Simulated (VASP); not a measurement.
These are r2SCAN meta-GGA, VASP's PBE PAW potentials (set 64) (plane waves; VASP) values and carry that method's errors.

A VASP calculation is set up with these files.

INCAR:
```
LCHARG=.False.
NSW=60
ISIF=3   ! ions, shape and volume
ISMEAR=1   ! Methfessel-Paxton
EDIFF=1E-6   ! SCF stop (eV)
ALGO=Normal   ! blocked Davidson
LASPH=.True.   ! aspherical one-centre terms
SYSTEM=NbIr3
PREC=Accurate
ENCUT=400
LMIXTAU=.True.
LREAL=.False.   ! projection in real space or not
LMAXMIX=6
SIGMA=0.1   ! width (eV)
LWAVE=.False.
IBRION=2
METAGGA=R2SCAN
NELM=100
EDIFFG=-0.02   ! ionic stop
```

KPOINTS:
```
Automatic mesh
0
Gamma
7 7 7
0 0 0
```

**POSCAR**
```
NbIr3
1.0
  3.8837088111   0.0000000000   0.0000000000
  0.0000000000   3.8837088111   0.0000000000
  0.0000000000   0.0000000000   3.8837088111
Nb Ir
1 3
Direct
  0.0000000000   0.0000000000   0.0000000000
  0.5000000000   0.5000000000   0.0000000000
  0.0000000000   0.5000000000   0.5000000000
  0.5000000000   0.0000000000   0.5000000000
```

POTCAR, in this order: Nb_sv Ir (PBE.64 set). Program: vasp_std.

The resulting files:

**OSZICAR**
```
       N       E                     dE             d eps       ncg     rms          rms(c)
DAV:   1     0.261052486963E+03    0.26105E+03   -0.17480E+04   960   0.145E+03
DAV:   2    -0.170818601408E+03   -0.43187E+03   -0.42423E+03  1000   0.518E+02
DAV:   3    -0.197326649058E+03   -0.26508E+02   -0.25763E+02  1544   0.121E+02
DAV:   4    -0.198557907157E+03   -0.12313E+01   -0.12275E+01  1568   0.262E+01
DAV:   5    -0.198598973013E+03   -0.41066E-01   -0.41044E-01  1528   0.439E+00    0.265E+01
DAV:   6    -0.184950660579E+03    0.13648E+02   -0.10863E+01  1256   0.323E+01    0.800E+00
DAV:   7    -0.184024124269E+03    0.92654E+00   -0.30907E+00  1560   0.122E+01    0.369E+00
DAV:   8    -0.184668617532E+03   -0.64449E+00   -0.76870E-01  1136   0.612E+00    0.237E+00
DAV:   9    -0.184294269539E+03    0.37435E+00   -0.19082E+00  1528   0.978E+00    0.198E+00
DAV:  10    -0.184631437396E+03   -0.33717E+00   -0.12728E+00  1320   0.806E+00    0.316E-01
DAV:  11    -0.184705199103E+03   -0.73762E-01   -0.79740E-02  1400   0.226E+00    0.213E-01
DAV:  12    -0.184703681032E+03    0.15181E-02   -0.49180E-03  1360   0.526E-01    0.179E-01
DAV:  13    -0.184705496819E+03   -0.18158E-02   -0.65176E-03  1552   0.589E-01    0.342E-02
DAV:  14    -0.184705646005E+03   -0.14919E-03   -0.37681E-04  1264   0.151E-01    0.198E-02
DAV:  15    -0.184705573456E+03    0.72549E-04   -0.94096E-05  1520   0.724E-02    0.158E-02
DAV:  16    -0.184705725475E+03   -0.15202E-03   -0.98226E-05  1128   0.783E-02    0.741E-03
DAV:  17    -0.184705733855E+03   -0.83792E-05   -0.78296E-06  1464   0.248E-02    0.536E-03
DAV:  18    -0.184705733472E+03    0.38232E-06   -0.17535E-06   784   0.125E-02
   1 F= -.18470573E+03 E0= -.18470569E+03  d E =-.184706E+03
       N       E                     dE             d eps       ncg     rms          rms(c)
DAV:   1    -0.185606614172E+03   -0.90088E+00   -0.49659E+01   960   0.831E+01    0.723E+00
DAV:   2    -0.184792998931E+03    0.81362E+00   -0.55643E+00  1384   0.228E+01    0.488E+00
DAV:   3    -0.184594294278E+03    0.19870E+00   -0.17717E+00  1848   0.878E+00    0.234E+00
DAV:   4    -0.184510488613E+03    0.83806E-01   -0.49021E-01  1512   0.594E+00    0.122E+00
DAV:   5    -0.184520418765E+03   -0.99302E-02   -0.59264E-02  1656   0.160E+00    0.697E-01
DAV:   6    -0.184524695854E+03   -0.42771E-02   -0.86788E-02  1672   0.182E+00    0.457E-01
DAV:   7    -0.184525775803E+03   -0.10799E-02   -0.42897E-02  1512   0.130E+00    0.142E-01
DAV:   8    -0.184528531628E+03   -0.27558E-02   -0.31797E-03  1136   0.465E-01    0.447E-02
DAV:   9    -0.184528566920E+03   -0.35292E-04   -0.25400E-04  1576   0.118E-01    0.181E-02
DAV:  10    -0.184528571947E+03   -0.50269E-05   -0.77674E-05  1672   0.582E-02    0.944E-03
DAV:  11    -0.184528580908E+03   -0.89609E-05   -0.13843E-05  1312   0.373E-02    0.151E-03
DAV:  12    -0.184528583254E+03   -0.23457E-05   -0.22877E-06   848   0.188E-02    0.174E-03
DAV:  13    -0.184528584851E+03   -0.15974E-05   -0.59887E-07   704   0.992E-03    0.938E-04
DAV:  14    -0.184528584896E+03   -0.44823E-07   -0.79779E-08   568   0.322E-03
   2 F= -.18452858E+03 E0= -.18452877E+03  d E =0.177149E+00
       N       E                     dE             d eps       ncg     rms          rms(c)
DAV:   1    -0.185418917889E+03   -0.89033E+00   -0.30620E+01   960   0.647E+01    0.750E+00
DAV:   2    -0.184847972590E+03    0.57095E+00   -0.26276E+00  1216   0.173E+01    0.273E+00
DAV:   3    -0.184750960666E+03    0.97012E-01   -0.83220E-01  1792   0.639E+00    0.124E+00
DAV:   4    -0.184710860970E+03    0.40100E-01   -0.24906E-01  1552   0.398E+00    0.777E-01
DAV:   5    -0.184716297490E+03   -0.54365E-02   -0.12260E-02  1648   0.868E-01    0.420E-01
DAV:   6    -0.184719509301E+03   -0.32118E-02   -0.14113E-02  1696   0.713E-01    0.240E-01
DAV:   7    -0.184719950816E+03   -0.44152E-03   -0.11108E-02  1528   0.644E-01    0.948E-02
DAV:   8    -0.184721173938E+03   -0.12231E-02   -0.24563E-03  1440   0.353E-01    0.321E-02
DAV:   9    -0.184721187391E+03   -0.13454E-04   -0.24342E-04  1688   0.107E-01    0.202E-02
DAV:  10    -0.184721189183E+03   -0.17914E-05   -0.30620E-05  1488   0.383E-02    0.490E-03
DAV:  11    -0.184721189168E+03    0.15374E-07   -0.27245E-06   920   0.145E-02
   3 F= -.18472119E+03 E0= -.18472117E+03  d E =-.154557E-01
```

### OUTCAR
```
------------------------ aborting loop because EDIFF is reached ----------------------------------------
  FORCE on cell =-STRESS in cart. coord.  units (eV):
  Direction    XX          YY          ZZ          XY          YZ          ZX
  --------------------------------------------------------------------------------------
  Total       -0.0430418     -0.0430418     -0.0430418      0.0000000      0.0000000     -0.0000000
  in kB       -1.1585730     -1.1585730     -1.1585730      0.0000000      0.0000000     -0.0000000
  external PRESSURE =      -1.1585730 kB  Pullay stress =       0.0000000 kB
  volume of cell :       59.52
      direct lattice vectors                 reciprocal lattice vectors
     3.904442790  0.000000000 -0.000000000     0.256118492 -0.000000000  0.000000000
     0.000000000  3.904442790  0.000000000     0.000000000  0.256118492  0.000000000
    -0.000000000 -0.000000000  3.904442790     0.000000000 -0.000000000  0.256118492
 POSITION                                       TOTAL-FORCE (eV/Angst)
 -----------------------------------------------------------------------------------
      0.00000      0.00000      0.00000         0.000000      0.000000      0.000000
      1.95222      1.95222      0.00000         0.000000      0.000000      0.000000
     -0.00000      1.95222      1.95222        -0.000000      0.000000      0.000000
      1.95222     -0.00000      1.95222        -0.000000     -0.000000      0.000000
 -----------------------------------------------------------------------------------
    total drift:                                0.000000      0.000000      0.000000
  FREE ENERGIE OF THE ION-ELECTRON SYSTEM (eV)
  ---------------------------------------------------
  free  energy   TOTEN  =      -184.7211891675 eV

  energy  without entropy=     -184.7211415326  energy(sigma->0) =     -184.72117329

 reached required accuracy - stopping structural energy minimisation
```
(Selected blocks of OUTCAR.)

CONTCAR:
```
NbIr3
   1.00000000000000
     3.9044427904581491    0.0000000000000000   -0.0000000000000000
     0.0000000000000000    3.9044427904581491    0.0000000000000000
    -0.0000000000000000   -0.0000000000000000    3.9044427904581491
  Nb              Ir
     1     3
Direct
     0.0000000000000000    0.0000000000000000    0.0000000000000000
     0.5000000000000000    0.5000000000000000    0.0000000000000000
     0.0000000000000000    0.5000000000000000    0.5000000000000000
     0.5000000000000000    0.0000000000000000    0.5000000000000000
```

The structure comes from a computed database's NbIr3 entry (Pm-3m); how it stands against other phases isn't given here. This run relaxes it. Symmetry was kept, so distortions that lower it aren't found. The start is the result of an earlier pass.
